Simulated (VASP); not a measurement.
# A VASP study of EuAl2Ga2 (PBEsol + U): structure first, properties next

Wanted: the relaxed cell of EuAl2Ga2 and its properties. The steps: magnetic order: ferromagnetic, magnetic order: antiferromagnetic, q = (0, 0, 1/2), magnetic order: antiferromagnetic, q = (1/2, 1/2, 1/2), magnetic order: antiferromagnetic, q = (1/2, 0, 0), the orders side by side, relaxing cell and atoms (PBEsol + U), density, ELF and potential (PBEsol + U), band structure (PBEsol + U), density of states (PBEsol + U), vibrations at Γ (PBEsol + U) and relaxing the atoms (PBEsol + U), changed input. The start is a computed cell from the Materials Project.

Program: VASP 6.6.1. Level of theory: PBEsol, DFT+U (Eu f 5 eV), spin-polarised from a ferromagnetic start (one magnetic atom a cell); plane waves and PAW (Eu, Al, Ga_d), in the first sound run; inputs show where later runs differ. Results are calculated unless marked as measured.

## 1. The structure

Symmetry: I4/mmm, No. 139, tetragonal system. The conventional cell has a = 4.272 Å, b = 4.272 Å, c = 10.961 Å, α = 90.00°, β = 90.00°, γ = 90.00°. Nearest to Eu lie 8 Ga at 3.27 Å and 8 Al at 3.47 Å. Al has 4 Ga at 2.60 Å and 4 Al at 3.02 Å and 4 Eu at 3.47 Å nearest. Nearest to Ga lie 1 Ga at 2.50 Å and 4 Al at 2.60 Å and 4 Eu at 3.27 Å. Farther neighbours are not listed.

## 2. Magnetic order: ferromagnetic

The properties of a magnet depend on its order, so a few collinear patterns are compared first on the cell as listed, beginning with all moments parallel. PBEsol restores the gradient expansion of exchange and is tuned for the cells of solids. A Hubbard U penalises fractional filling of the localised shell, which semilocal functionals favour.

INCAR reads:

```
SYSTEM = EuAl2Ga2
PREC = Accurate
ENCUT = 450
EDIFF = 1E-06
NELM = 150
ISMEAR = 1
SIGMA = 0.2
LREAL = .FALSE.
ALGO = Normal
GGA = PS
NBANDS = 38
ISPIN = 2
MAGMOM = 7 0 0 0 0
LDAU = .TRUE.
LDAUTYPE = 2
LDAUL = 3 -1 -1
LDAUU = 5 0 0
LDAUJ = 0 0 0
LDAUPRINT = 1
LASPH = .TRUE.
LMAXMIX = 6
AMIX = 0.2
BMIX = 1E-04
AMIX_MAG = 0.8
BMIX_MAG = 1E-04
LORBIT = 11
LWAVE = .FALSE.
LCHARG = .FALSE.
KPAR = 8
ISIF = 2
```

POSCAR reads:

```
EuAl2Ga2
1.0
    0.0000000000     -4.2723041484      0.0000000000
   -4.2723041484      0.0000000000      0.0000000000
    2.1361520742     -2.1361520742     -5.4806055178
Eu Al Ga
1 2 2
Direct
    0.0000000000      0.0000000000      0.0000000000
    0.7500000000      0.7500000000      0.5000000000
    0.2500000000      0.2500000000      0.5000000000
    0.6141216800      0.3858783200      0.7717566400
    0.3858783200      0.6141216800      0.2282433600
```

KPOINTS reads:

```
Automatic mesh
0
Gamma
6 6 6
0 0 0
```

Potentials, in the order of the species: Eu, Al and Ga_d (PBE family, release 64).

Started as:

```sh
> mpirun -np 8 vasp_std
```

The program printed:

```text
[banner, memory and clock lines left out]
running    8 mpi-ranks, on    1 nodes
 distrk:  each k-point on    1 cores,    8 groups
 distr:  one band on    1 cores,    1 groups

 POSCAR found type information on POSCAR EuAlGa
 POSCAR found :  3 types and       5 ions
|                                                                             |
|           W    W    AA    RRRRR   N    N  II  N    N   GGGG   !!!           |
|           W    W   A  A   R    R  NN   N  II  NN   N  G    G  !!!           |
|           W    W  A    A  R    R  N N  N  II  N N  N  G       !!!           |
|           W WW W  AAAAAA  RRRRR   N  N N  II  N  N N  G  GGG   !            |
|           WW  WW  A    A  R   R   N   NN  II  N   NN  G    G                |
|           W    W  A    A  R    R  N    N  II  N    N   GGGG   !!!           |
|                                                                             |
|     For optimal performance we recommend to set                             |
|       NCORE = 2 up to number-of-cores-per-socket                            |
|     NCORE specifies how many cores store one orbital (NPAR=cpu/NCORE).      |
|     This setting can greatly improve the performance of VASP for DFT.       |
|     The default, NCORE=1 might be grossly inefficient on modern             |
|     multi-core architectures or massively parallel machines. Do your        |
|     Unfortunately you need to use the default for GW and RPA                |
|     calculations (for HF NCORE is supported but not extensively tested      |
|     yet).                                                                   |
|                                                                             |

|                                                                             |
|               ----> ADVICE to this user running VASP <----                  |
|                                                                             |
|     You enforced a specific xc type in the INCAR file but a different       |
|     [... a line on the potential file left out ...]
|     I HOPE YOU KNOW WHAT YOU ARE DOING!                                     |
|                                                                             |

 LDA part: xc-table for (Slater+PW92), standard interpolation
 POSCAR, INCAR and KPOINTS ok, starting setup
 FFT: planning ... GRIDC
 FFT: planning ... GRID_SOFT
 FFT: planning ... GRID
 WAVECAR not read
 entering main loop
       N       E                     dE             d eps       ncg     rms          rms(c)
DAV:   1     0.327283085057E+03    0.32728E+03   -0.18596E+04  6316   0.396E+03
DAV:   2     0.412733018123E+02   -0.28601E+03   -0.25012E+03  6130   0.540E+02
DAV:   3    -0.167426959021E+02   -0.58016E+02   -0.56753E+02  5762   0.157E+02
DAV:   4    -0.223484050035E+02   -0.56057E+01   -0.55608E+01  7878   0.452E+01
DAV:   5    -0.229163813029E+02   -0.56798E+00   -0.56701E+00  8550   0.133E+01    0.318E+01
DAV:   6    -0.281142827618E+02   -0.51979E+01   -0.11233E+00  7392   0.165E+01    0.167E+01
DAV:   7    -0.281410926810E+02   -0.26810E-01   -0.90912E-01  8130   0.158E+01    0.117E+01
DAV:   8    -0.281289174186E+02    0.12175E-01   -0.15868E-01  7736   0.539E+00    0.810E+00
DAV:   9    -0.281087548116E+02    0.20163E-01   -0.41480E-02  8248   0.301E+00    0.422E+00
DAV:  10    -0.281082579685E+02    0.49684E-03   -0.30866E-02  7394   0.302E+00    0.218E+00
DAV:  11    -0.281080598143E+02    0.19815E-03   -0.63156E-03  7666   0.977E-01    0.111E+00
DAV:  12    -0.281062146352E+02    0.18452E-02   -0.52195E-03  7356   0.124E+00    0.298E-01
DAV:  13    -0.281060617767E+02    0.15286E-03   -0.10634E-03  7896   0.273E-01    0.158E-01
DAV:  14    -0.281060748863E+02   -0.13110E-04   -0.15137E-04  7964   0.115E-01    0.710E-02
DAV:  15    -0.281060766023E+02   -0.17160E-05   -0.47192E-05  8184   0.369E-02    0.556E-02
DAV:  16    -0.281060767918E+02   -0.18950E-06   -0.62323E-06  5812   0.149E-02
   1 F= -.28106077E+02 E0= -.28105034E+02  d E =-.312777E-02  mag=     7.0394
```

Elapsed: 40 s, on 8 MPI ranks of Intel Xeon Platinum 8488C (Sapphire Rapids), shared host; peak memory 2.9 GiB; 4.9 min of CPU time.

The logs omit lines about the potential files and the build; timing stands in the text.

From OUTCAR (step 2):

```text
ion  position               nearest neighbor table
   1  0.000  0.000  0.000-
   2  0.750  0.750  0.500-   4 2.60   5 2.60   5 2.60   4 2.60   3 3.02   3 3.02   3 3.02   3 3.02

  LATTYP: Found a body centered tetragonal cell.
 ALAT       =     4.2723041484
 C/A-ratio  =     2.5656438902

 Subroutine GETGRP returns: Found 16 space group operations
 (whereof 16 operations were pure point group operations)

The static configuration has the point symmetry D_4h.

 Found     30 irreducible k-points:

   k-points           NKPTS =     30   k-points in BZ     NKDIM =     30   number of bands    NBANDS=     38

   dimension x,y,z NGX =    30 NGY =   30 NGZ =   48
   dimension x,y,z NGXF=    60 NGYF=   60 NGZF=   96

   ENCUT  =  450.0 eV  33.07 Ry    5.75 a.u.   7.39  7.39 10.82*2*pi/ulx,y,z

   NELECT =      49.0000    total number of electrons

 k-points in reciprocal lattice and weights: Automatic mesh
   0.00000000  0.00000000  0.00000000       0.005
   0.16666667  0.00000000  0.00000000       0.037
   0.33333333  0.00000000 -0.00000000       0.037
   0.50000000  0.00000000  0.00000000       0.019
   0.16666667  0.16666667  0.00000000       0.019
   0.33333333  0.16666667 -0.00000000       0.074
   0.50000000  0.16666667 -0.00000000       0.074
  -0.33333333  0.16666667  0.00000000       0.074
  -0.16666667  0.16666667  0.00000000       0.037
[...]
-0.16666667  0.16666667  0.33333333       0.019
   0.00000000  0.00000000  0.50000000       0.005

atom =   1  type =  1  l = 3

 onsite density matrix

spin component  1

  0.9661  0.0000  0.0000 -0.0000  0.0000 -0.0000  0.0000
  0.0000  0.9550  0.0000 -0.0000  0.0000  0.0000  0.0000
  0.0000  0.0000  0.9674 -0.0000  0.0000  0.0000 -0.0000
 -0.0000 -0.0000 -0.0000  0.9687 -0.0000 -0.0000  0.0000
  0.0000  0.0000  0.0000 -0.0000  0.9674  0.0000 -0.0000
 -0.0000  0.0000  0.0000 -0.0000  0.0000  0.9694  0.0000
  0.0000  0.0000 -0.0000  0.0000 -0.0000  0.0000  0.9661

spin component  2

  0.0009 -0.0000 -0.0003  0.0000 -0.0000  0.0000 -0.0000
 -0.0000  0.0018  0.0000  0.0000  0.0000 -0.0000  0.0000
 -0.0003  0.0000  0.0008  0.0000  0.0000 -0.0000  0.0000
  0.0000  0.0000  0.0000  0.0009 -0.0000 -0.0000 -0.0000
 -0.0000  0.0000  0.0000 -0.0000  0.0008  0.0000  0.0003
  0.0000 -0.0000 -0.0000 -0.0000  0.0000  0.0013 -0.0000
 -0.0000  0.0000  0.0000 -0.0000  0.0003 -0.0000  0.0009

 occupancies and eigenvectors

  o =  0.0006  v =  0.0000  0.0000  0.0000  0.0000  0.0000  0.0000  0.0000 -0.6593  0.0000 -0.7519  0.0000 -0.0028 -0.0000  0.0025      0.0000  0.0000  0.0000  0.0000  0.0000  0.0000  0.0000  0.0000  0.0000  0.0000  0.0000  0.0000  0.0000  0.0000
  o =  0.0006  v =  0.0000  0.0000  0.0000  0.0000  0.0000  0.0000  0.0000 -0.0025  0.0000 -0.0028  0.0000  0.7519 -0.0000 -0.6593      0.0000  0.0000  0.0000  0.0000  0.0000  0.0000  0.0000  0.0000  0.0000  0.0000  0.0000  0.0000  0.0000  0.0000
  o =  0.0009  v =  0.0000  0.0000  0.0000  0.0000  0.0000  0.0000  0.0000 -0.0000 -0.0000 -0.0000 -1.0000  0.0000 -0.0000 -0.0000      0.0000  0.0000  0.0000  0.0000  0.0000  0.0000  0.0000  0.0000  0.0000  0.0000  0.0000  0.0000  0.0000  0.0000
  o =  0.0011  v =  0.0000  0.0000  0.0000  0.0000  0.0000  0.0000  0.0000  0.7519  0.0000 -0.6593  0.0000  0.0016 -0.0000  0.0018      0.0000  0.0000  0.0000  0.0000  0.0000  0.0000  0.0000  0.0000  0.0000  0.0000  0.0000  0.0000  0.0000  0.0000
  o =  0.0011  v =  0.0000  0.0000  0.0000  0.0000  0.0000  0.0000  0.0000  0.0018  0.0000 -0.0016  0.0000 -0.6593  0.0000 -0.7519      0.0000  0.0000  0.0000  0.0000  0.0000  0.0000  0.0000  0.0000  0.0000  0.0000  0.0000  0.0000  0.0000  0.0000
  o =  0.0013  v =  0.0000  0.0000  0.0000  0.0000  0.0000  0.0000  0.0000 -0.0000 -0.0000  0.0000  0.0000 -0.0000 -1.0000 -0.0000      0.0000  0.0000  0.0000  0.0000  0.0000  0.0000  0.0000  0.0000  0.0000  0.0000  0.0000  0.0000  0.0000  0.0000
  o =  0.0018  v =  0.0000  0.0000  0.0000  0.0000  0.0000  0.0000  0.0000 -0.0000  1.0000  0.0000 -0.0000  0.0000 -0.0000  0.0000      0.0000  0.0000  0.0000  0.0000  0.0000  0.0000  0.0000  0.0000  0.0000  0.0000  0.0000  0.0000  0.0000  0.0000
  o =  0.9550  v =  0.0000  1.0000 -0.0000  0.0000 -0.0000 -0.0000 -0.0000  0.0000  0.0000  0.0000  0.0000  0.0000  0.0000  0.0000      0.0000  0.0000  0.0000  0.0000  0.0000  0.0000  0.0000  0.0000  0.0000  0.0000  0.0000  0.0000  0.0000  0.0000
  o =  0.9661  v =  0.0003 -0.0000 -0.0000 -0.0000 -0.0141  0.0000 -0.9999  0.0000  0.0000  0.0000  0.0000  0.0000  0.0000  0.0000      0.0000  0.0000  0.0000  0.0000  0.0000  0.0000  0.0000  0.0000  0.0000  0.0000  0.0000  0.0000  0.0000  0.0000
  o =  0.9661  v =  0.9999 -0.0000 -0.0141  0.0000  0.0000  0.0000  0.0003  0.0000  0.0000  0.0000  0.0000  0.0000  0.0000  0.0000      0.0000  0.0000  0.0000  0.0000  0.0000  0.0000  0.0000  0.0000  0.0000  0.0000  0.0000  0.0000  0.0000  0.0000
  o =  0.9674  v = -0.0141 -0.0000 -0.9999 -0.0000  0.0001  0.0000 -0.0000  0.0000  0.0000  0.0000  0.0000  0.0000  0.0000  0.0000      0.0000  0.0000  0.0000  0.0000  0.0000  0.0000  0.0000  0.0000  0.0000  0.0000  0.0000  0.0000  0.0000  0.0000
  o =  0.9674  v = -0.0000 -0.0000 -0.0001 -0.0000 -0.9999 -0.0000  0.0141  0.0000  0.0000  0.0000  0.0000  0.0000  0.0000  0.0000      0.0000  0.0000  0.0000  0.0000  0.0000  0.0000  0.0000  0.0000  0.0000  0.0000  0.0000  0.0000  0.0000  0.0000
  o =  0.9687  v = -0.0000 -0.0000 -0.0000  1.0000 -0.0000  0.0000 -0.0000  0.0000  0.0000  0.0000  0.0000  0.0000  0.0000  0.0000      0.0000  0.0000  0.0000  0.0000  0.0000  0.0000  0.0000  0.0000  0.0000  0.0000  0.0000  0.0000  0.0000  0.0000
  o =  0.9694  v =  0.0000 -0.0000 -0.0000  0.0000  0.0000 -1.0000 -0.0000  0.0000  0.0000  0.0000  0.0000  0.0000  0.0000  0.0000      0.0000  0.0000  0.0000  0.0000  0.0000  0.0000  0.0000  0.0000  0.0000  0.0000  0.0000  0.0000  0.0000  0.0000

 average (electrostatic) potential at core
       1 -35.5744       2 -74.7319       3 -74.7319       4 -64.4648       5 -64.4648

 E-fermi :   5.6738

 spin component 1
 k-point     1 :       0.0000    0.0000    0.0000
  band No.  band energies     occupation
    ...
     24       4.4854      1.00000
     25       4.4981      1.00000
     26       4.5599      1.00000
     27       5.2489      1.00524
     28       5.3611      1.02476
     29       6.2087     -0.00051
     30       6.2087     -0.00051
     31       6.2160     -0.00043
     32       8.7310     -0.00000
     33       8.8649     -0.00000
    ...

 k-point     2 :       0.1667    0.0000    0.0000
  band No.  band energies     occupation
    ...
     23       4.4779      1.00000
     24       4.4903      1.00000
     25       4.5002      1.00000
     26       4.5769      1.00000
     27       4.5884      1.00000
     28       5.6984      0.39673
     29       5.7280      0.27970
     30       6.7367     -0.00000
     31       7.1904     -0.00000
     32       9.2660     -0.00000
    ...

 k-point     3 :       0.3333    0.0000   -0.0000
  band No.  band energies     occupation
    ...
     24       4.4922      1.00000
     25       4.4952      1.00000
     26       4.5640      1.00000
     27       4.6171      1.00000
     28       5.2966      1.01136
     29       5.7721      0.13463
     30       7.4507     -0.00000
     31       7.7556     -0.00000
     32       8.0122     -0.00000
     33       9.2739     -0.00000
    ...

 k-point     4 :       0.5000    0.0000    0.0000
  band No.  band energies     occupation
    ...
     25       4.5110      1.00000
     26       4.5443      1.00000
     27       5.2132      1.00267
     28       5.3007      1.01205
     29       5.6347      0.66190
     30       6.8638     -0.00000
     31       6.9801     -0.00000
     32       7.2018     -0.00000
     33       9.1231     -0.00000
     34       9.8821      0.00000
    ...

 k-point     5 :       0.1667    0.1667    0.0000
  band No.  band energies     occupation
    ...
     24       4.4856      1.00000
     25       4.4949      1.00000
     26       4.5310      1.00000
     27       4.5642      1.00000
     28       4.7464      1.00000
     29       7.2579     -0.00000
     30       7.3688     -0.00000
     31       7.8731     -0.00000
     32       8.1463     -0.00000
     33       9.1172     -0.00000
    ...

 k-point     6 :       0.3333    0.1667   -0.0000
  band No.  band energies     occupation
    ...
     24       4.4878      1.00000
     25       4.4949      1.00000
     26       4.5045      1.00000
     27       4.5561      1.00000
     28       4.6090      1.00000
     29       7.1523     -0.00000
     30       7.5148     -0.00000
     31       7.8494     -0.00000
     32       8.7482     -0.00000
     33       9.2110     -0.00000
    ...

  Total       -0.3741998     -0.3741998     -0.3855932      0.0000000      0.0000000      0.0000000
  in kB       -5.9932339     -5.9932339     -6.1757125      0.0000000      0.0000000      0.0000000
  external PRESSURE =      -6.0540601 kB  Pullay stress =       0.0000000 kB

  energy-cutoff  :      450.00
  volume of cell :      100.04
      direct lattice vectors                 reciprocal lattice vectors
     0.000000000 -4.272304148  0.000000000     0.000000000 -0.234065733  0.091230795
    -4.272304148  0.000000000  0.000000000    -0.234065733  0.000000000 -0.091230795
     2.136152074 -2.136152074 -5.480605518     0.000000000  0.000000000 -0.182461591

 POSITION                                       TOTAL-FORCE (eV/Angst)
 -----------------------------------------------------------------------------------
      0.00000      0.00000      0.00000        -0.000000     -0.000000      0.000000
     -2.13615     -4.27230     -2.74030        -0.000000      0.000000     -0.000000
      0.00000     -2.13615     -2.74030         0.000000      0.000000      0.000000
     -0.00000     -4.27230     -4.22969        -0.000000      0.000000     -0.038209
     -2.13615     -2.13615     -1.25091         0.000000     -0.000000      0.038209
 -----------------------------------------------------------------------------------
    total drift:                               -0.000000     -0.000000     -0.000000

  FREE ENERGIE OF THE ION-ELECTRON SYSTEM (eV)
  ---------------------------------------------------
  free  energy   TOTEN  =       -28.1060767918 eV

  energy  without entropy=      -28.1029490185  energy(sigma->0) =      -28.10503420

 total charge
# of ion       s       p       d       f       tot
--------------------------------------------------
    1        2.029   5.722   0.338   6.760  14.849
    2        0.414   0.361   0.000   0.000   0.775
    3        0.414   0.361   0.000   0.000   0.775
    4        0.921   0.907   9.946   0.000  11.774
    5        0.921   0.907   9.946   0.000  11.774
--------------------------------------------------
tot          4.698   8.258  20.230   6.760  39.947

 magnetization (x)
# of ion       s       p       d       f       tot
--------------------------------------------------
    1       -0.011  -0.101   0.073   6.746   6.707
    2       -0.006  -0.004   0.000   0.000  -0.010
    3       -0.006  -0.004   0.000   0.000  -0.010
    4       -0.004  -0.011   0.002   0.000  -0.012
    5       -0.004  -0.011   0.002   0.000  -0.012
--------------------------------------------------
tot         -0.030  -0.130   0.077   6.746   6.662

[... 6 further parts left out ...]
```

The k-mesh is coarse for a metal. The PAW data sets were made with PBE, which is usual practice but a small mismatch for other functionals.

This step gave:

```
SCF cycles                                        : 16
electrons                                         : 49
bands                                             : 38
irreducible k-points                              : 30
symmetry operations                               : 16
free energy (TOTEN)                               : -28.11 eV
energy at zero smearing                           : -28.11 eV
Fermi energy                                      : 5.674 eV
pressure                                          : -0.6054 GPa
moment of the cell, from the last line of the log : 7.039 μB
metallic                                          : yes
```

Spin moment in the PAW sphere by atom:

```tsv
atom	spin moment in the PAW sphere (μB)
Eu1	6.71
Al2	-0.01
Al3	-0.01
Ga4	-0.01
Ga5	-0.01
```

The run ends ferromagnetic with a largest moment of 6.71 μB, and the mesh shows no gap.

(Continued in part 2 of 10.)

[Lines on the potential files, build, host, timing and source positions are cut from VASP's logs without a mark.]

[Logs are printed without paths, hosts, clocks, repeated set-up lines and the standing remarks that a program may print on its own settings, such as how far it seeks lower states.]

[Hosts, paths, dates, database ids (printed as entryN), source tags and the programs' standing remarks are cut or masked in the printed files.]

[A measured line is paired with the nearest computed mode of its activity, which favours agreement.]

[In band tables of VASP the shares of atoms and orbitals are scaled to a sum of 1 inside the atoms' spheres.]
